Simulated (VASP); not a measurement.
Here is the system:

```xyz
4
Lattice="2.0650 -3.5767 0.0000 2.0650 3.5767 0.0000 0.0000 0.0000 5.7900" Properties=species:S:1:pos:R:3 pbc="T T T"
Mn     0.0000     0.0000     2.8950
Mn     0.0000     0.0000     0.0000
Sb     2.0650     1.1922     1.4475
Sb     2.0650    -1.1922     4.3425
```
Starting moments (μB, in the order of the record's atoms Mn Mn Sb Sb): 3.6 3.6 0.0 0.0.

All values below come from PBE GGA, VASP's PBE PAW potentials (set 64) (plane waves; VASP). Numerical set-up: 400 eV cut-off, 8×8×5 Γ-centred mesh, first-order Methfessel-Paxton smearing of 0.10 eV, potentials Mn_pv Sb.

The moments were started parallel, and other spin orders were not tried in this run. Unless said otherwise, spin-orbit coupling is left out, though it shifts the bands of the heavy elements here.

Task: What does the run give for the cell moment, energy per atom (σ→0), pressure, band gap (on the k-mesh) with the smallest direct gap where there is one?

Result: 
```json
{
 "band gap (on the k-mesh)": "none (metal, semimetal or under 0.01 eV)",
 "cell_moment": "6.70 μB",
 "energy per atom (σ→0)": "-6.579 eV/atom",
 "pressure": "-3.12 GPa"
}
```

Task: Give the moment on each site (PAW-sphere projection).

Result: 
```tsv
site	moment (μB)
Mn1	3.39
Mn2	3.39
Sb3	-0.13
Sb4	-0.13
```

Only differences to runs with the same potentials and settings are physical.

The compound is MnSb in the NiAs type structure. The cell was not relaxed at this level.
